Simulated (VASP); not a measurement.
OSZICAR of a VASP run on LiTi₂₄O₄₈:

File OSZICAR:
```
...
RMM:   3    -0.637380036631E+03   -0.85342E-03   -0.15133E-02  1025   0.302E-01    0.188E-01
RMM:   4    -0.637379620078E+03    0.41655E-03   -0.29065E-03   970   0.145E-01    0.167E-01
RMM:   5    -0.637379475084E+03    0.14499E-03   -0.18913E-03   986   0.113E-01    0.909E-02
RMM:   6    -0.637379421165E+03    0.53919E-04   -0.44719E-04   938   0.600E-02    0.491E-02
RMM:   7    -0.637379389217E+03    0.31948E-04   -0.45843E-04  1021   0.418E-02    0.201E-02
RMM:   8    -0.637379394333E+03   -0.51156E-05   -0.77003E-05   788   0.185E-02
  18 F= -.63737939E+03 E0= -.63736612E+03  d E =-.630795E-02  mag=     1.0000
       N       E                     dE             d eps       ncg     rms          rms(c)
DAV:   1    -0.637379567730E+03   -0.17851E-03   -0.26418E-01   944   0.124E+00    0.130E-01
RMM:   2    -0.637379898017E+03   -0.33029E-03   -0.68598E-03   934   0.243E-01    0.132E-01
RMM:   3    -0.637380009894E+03   -0.11188E-03   -0.19322E-03  1021   0.108E-01    0.663E-02
RMM:   4    -0.637379962975E+03    0.46918E-04   -0.36631E-04   971   0.515E-02    0.599E-02
RMM:   5    -0.637379943940E+03    0.19035E-04   -0.20638E-04   980   0.383E-02    0.319E-02
RMM:   6    -0.637379937840E+03    0.60997E-05   -0.59025E-05   849   0.208E-02
  19 F= -.63737994E+03 E0= -.63736681E+03  d E =-.685146E-02  mag=     1.0000
       N       E                     dE             d eps       ncg     rms          rms(c)
DAV:   1    -0.637382732757E+03   -0.27888E-02   -0.20649E+00   928   0.348E+00    0.345E-01
RMM:   2    -0.637385456481E+03   -0.27237E-02   -0.49037E-02   934   0.649E-01    0.325E-01
RMM:   3    -0.637386147591E+03   -0.69111E-03   -0.12796E-02  1016   0.285E-01    0.159E-01
RMM:   4    -0.637385844710E+03    0.30288E-03   -0.25489E-03   978   0.132E-01    0.131E-01
RMM:   5    -0.637385735528E+03    0.10918E-03   -0.10684E-03   967   0.921E-02    0.698E-02
RMM:   6    -0.637385717958E+03    0.17570E-04   -0.33270E-04   957   0.508E-02    0.314E-02
RMM:   7    -0.637385718041E+03   -0.82546E-07   -0.19077E-04  1061   0.290E-02    0.155E-02
RMM:   8    -0.637385718827E+03   -0.78621E-06   -0.30157E-05   590   0.134E-02
  20 F= -.63738572E+03 E0= -.63737288E+03  d E =-.578099E-02  mag=     1.0000
       N       E                     dE             d eps       ncg     rms          rms(c)
DAV:   1    -0.637385871817E+03   -0.15378E-03   -0.63659E-01   928   0.193E+00    0.192E-01
RMM:   2    -0.637386717833E+03   -0.84602E-03   -0.15135E-02   934   0.361E-01    0.182E-01
RMM:   3    -0.637386937858E+03   -0.22002E-03   -0.39848E-03  1016   0.159E-01    0.900E-02
RMM:   4    -0.637386846293E+03    0.91564E-04   -0.78485E-04   973   0.743E-02    0.759E-02
RMM:   5    -0.637386812759E+03    0.33535E-04   -0.33894E-04   967   0.520E-02    0.416E-02
RMM:   6    -0.637386805303E+03    0.74559E-05   -0.11084E-04   919   0.288E-02    0.168E-02
RMM:   7    -0.637386805449E+03   -0.14635E-06   -0.55588E-05   771   0.158E-02
  21 F= -.63738681E+03 E0= -.63737413E+03  d E =-.686761E-02  mag=     1.0000
       N       E                     dE             d eps       ncg     rms          rms(c)
DAV:   1    -0.637389849425E+03   -0.30441E-02   -0.18222E+00   928   0.323E+00    0.360E-01
RMM:   2    -0.637391765258E+03   -0.19158E-02   -0.43847E-02   934   0.618E-01    0.329E-01
RMM:   3    -0.637392341289E+03   -0.57603E-03   -0.12490E-02  1014   0.272E-01    0.172E-01
RMM:   4    -0.637392009836E+03    0.33145E-03   -0.25637E-03   975   0.137E-01    0.153E-01
RMM:   5    -0.637391883298E+03    0.12654E-03   -0.12394E-03   976   0.962E-02    0.715E-02
RMM:   6    -0.637391856638E+03    0.26661E-04   -0.38495E-04   963   0.495E-02    0.304E-02
RMM:   7    -0.637391854172E+03    0.24657E-05   -0.18498E-04  1034   0.265E-02    0.146E-02
RMM:   8    -0.637391857053E+03   -0.28811E-05   -0.37677E-05   613   0.127E-02
  22 F= -.63739186E+03 E0= -.63737950E+03  d E =-.505160E-02  mag=     1.0000
       N       E                     dE             d eps       ncg     rms          rms(c)
DAV:   1    -0.637392106241E+03   -0.25207E-03   -0.29361E-01   992   0.130E+00    0.144E-01
RMM:   2    -0.637392421745E+03   -0.31550E-03   -0.69826E-03   934   0.248E-01    0.133E-01
RMM:   3    -0.637392517287E+03   -0.95542E-04   -0.20233E-03  1012   0.109E-01    0.709E-02
RMM:   4    -0.637392463329E+03    0.53957E-04   -0.42057E-04   976   0.555E-02    0.615E-02
RMM:   5    -0.637392441915E+03    0.21414E-04   -0.19532E-04   967   0.381E-02    0.272E-02
RMM:   6    -0.637392438224E+03    0.36907E-05   -0.63599E-05   855   0.194E-02
  23 F= -.63739244E+03 E0= -.63738021E+03  d E =-.563278E-02  mag=     1.0000
       N       E                     dE             d eps       ncg     rms          rms(c)
DAV:   1    -0.637395002318E+03   -0.25604E-02   -0.17471E+00   928   0.309E+00    0.398E-01
RMM:   2    -0.637396577204E+03   -0.15749E-02   -0.44126E-02   934   0.629E-01    0.412E-01
RMM:   3    -0.637397238360E+03   -0.66116E-03   -0.13184E-02  1031   0.271E-01    0.213E-01
RMM:   4    -0.637396715745E+03    0.52262E-03   -0.25714E-03   980   0.129E-01    0.151E-01
RMM:   5    -0.637396580048E+03    0.13570E-03   -0.11397E-03   973   0.932E-02    0.808E-02
RMM:   6    -0.637396542697E+03    0.37351E-04   -0.33577E-04   957   0.504E-02    0.300E-02
RMM:   7    -0.637396546970E+03   -0.42731E-05   -0.25700E-04  1073   0.298E-02    0.149E-02
RMM:   8    -0.637396545640E+03    0.13309E-05   -0.34618E-05   609   0.144E-02
  24 F= -.63739655E+03 E0= -.63738472E+03  d E =-.410742E-02  mag=     1.0000
       N       E                     dE             d eps       ncg     rms          rms(c)
DAV:   1    -0.637396684633E+03   -0.13766E-03   -0.24038E-01   928   0.115E+00    0.148E-01
RMM:   2    -0.637396905834E+03   -0.22120E-03   -0.61228E-03   934   0.235E-01    0.154E-01
RMM:   3    -0.637397000826E+03   -0.94991E-04   -0.18434E-03  1030   0.101E-01    0.796E-02
RMM:   4    -0.637396931039E+03    0.69787E-04   -0.35391E-04   981   0.479E-02    0.575E-02
RMM:   5    -0.637396911913E+03    0.19126E-04   -0.16066E-04   954   0.349E-02    0.305E-02
RMM:   6    -0.637396906651E+03    0.52622E-05   -0.48190E-05   735   0.188E-02
  25 F= -.63739691E+03 E0= -.63738523E+03  d E =-.446843E-02  mag=     1.0000
       N       E                     dE             d eps       ncg     rms          rms(c)
DAV:   1    -0.637398134670E+03   -0.12228E-02   -0.11637E+00   928   0.250E+00    0.344E-01
RMM:   2    -0.637399083921E+03   -0.94925E-03   -0.28506E-02   934   0.506E-01    0.323E-01
RMM:   3    -0.637399444527E+03   -0.36061E-03   -0.90247E-03  1023   0.224E-01    0.176E-01
RMM:   4    -0.637399129048E+03    0.31548E-03   -0.19315E-03   966   0.120E-01    0.139E-01
RMM:   5    -0.637399026464E+03    0.10258E-03   -0.86979E-04   974   0.787E-02    0.512E-02
RMM:   6    -0.637399016275E+03    0.10189E-04   -0.28306E-04   998   0.380E-02    0.230E-02
RMM:   7    -0.637399018096E+03   -0.18208E-05   -0.10048E-04   880   0.197E-02    0.121E-02
RMM:   8    -0.637399020138E+03   -0.20417E-05   -0.26836E-05   554   0.111E-02
  26 F= -.63739902E+03 E0= -.63738774E+03  d E =-.211349E-02  mag=     1.0000
       N       E                     dE             d eps       ncg     rms          rms(c)
DAV:   1    -0.637399030029E+03   -0.11933E-04   -0.58327E-03  1088   0.177E-01    0.241E-02
RMM:   2    -0.637399036102E+03   -0.60728E-05   -0.13734E-04   932   0.355E-02    0.225E-02
RMM:   3    -0.637399037714E+03   -0.16123E-05   -0.42252E-05   694   0.158E-02    0.130E-02
RMM:   4    -0.637399036119E+03    0.15952E-05   -0.97692E-06   541   0.930E-03
  27 F= -.63739904E+03 E0= -.63738779E+03  d E =-.212947E-02  mag=     1.0000
       N       E                     dE             d eps       ncg     rms          rms(c)
DAV:   1    -0.637399600304E+03   -0.56259E-03   -0.49915E-01   928   0.167E+00    0.210E-01
RMM:   2    -0.637400149683E+03   -0.54938E-03   -0.14491E-02   934   0.357E-01    0.245E-01
RMM:   3    -0.637400381214E+03   -0.23153E-03   -0.41705E-03  1034   0.155E-01    0.132E-01
RMM:   4    -0.637400206064E+03    0.17515E-03   -0.84868E-04   978   0.744E-02    0.109E-01
RMM:   5    -0.637400159658E+03    0.46407E-04   -0.59043E-04   990   0.612E-02    0.606E-02
RMM:   6    -0.637400135767E+03    0.23891E-04   -0.13575E-04   933   0.330E-02    0.364E-02
RMM:   7    -0.637400117486E+03    0.18280E-04   -0.16587E-04   954   0.245E-02    0.140E-02
RMM:   8    -0.637400118511E+03   -0.10249E-05   -0.18759E-05   560   0.107E-02
  28 F= -.63740012E+03 E0= -.63738900E+03  d E =-.108239E-02  mag=     1.0000
       N       E                     dE             d eps       ncg     rms          rms(c)
DAV:   1    -0.637400119990E+03   -0.25034E-05   -0.17706E-03  1088   0.100E-01    0.115E-02
RMM:   2    -0.637400121608E+03   -0.16185E-05   -0.50141E-05   846   0.207E-02    0.131E-02
RMM:   3    -0.637400121866E+03   -0.25760E-06   -0.11549E-05   541   0.926E-03    0.655E-03
RMM:   4    -0.637400121148E+03    0.71765E-06   -0.22644E-06   527   0.438E-03
  29 F= -.63740012E+03 E0= -.63738900E+03  d E =-.108503E-02  mag=     1.0000
       N       E                     dE             d eps       ncg     rms          rms(c)
DAV:   1    -0.637400371774E+03   -0.24991E-03   -0.26622E-01   928   0.124E+00    0.134E-01
RMM:   2    -0.637400728580E+03   -0.35681E-03   -0.68102E-03   934   0.242E-01    0.143E-01
RMM:   3    -0.637400836366E+03   -0.10779E-03   -0.19174E-03  1012   0.109E-01    0.760E-02
RMM:   4    -0.637400786631E+03    0.49735E-04   -0.35901E-04   953   0.537E-02    0.664E-02
RMM:   5    -0.637400763066E+03    0.23566E-04   -0.21531E-04   981   0.379E-02    0.290E-02
RMM:   6    -0.637400757170E+03    0.58953E-05   -0.57792E-05   845   0.195E-02
  30 F= -.63740076E+03 E0= -.63738968E+03  d E =-.636022E-03  mag=     1.0000
```

Question: Which electronic solver shows in the log?

Answer: Each ionic step shown in full opens with one blocked Davidson step (DAV) and goes on with RMM-DIIS (RMM). The INCAR had ALGO = Fast.

Question: How was spin treated?

Answer: Collinear spin (ISPIN = 2): the summary line carries one mag value, 1.00 μB in the cell.

Question: Can the final energy be trusted as converged?

Answer: The run converged. It stopped with EDIFF = 1E-5, NELM = 100, NSW = 60 and EDIFFG = -0.03 after 30 ionic steps (PBE GGA, plane waves, VASP's PBE PAW potentials (set 64)).  The supercell is sampled at Γ alone, which is coarse: total energies, pressure and levels can be off, energies of defects by several tenths of an eV.

The cell is a supercell with a defect, built from TiO2 (rutile): Li_i. The total moment is imposed (NUPDOWN), so this need not be the lowest spin state.
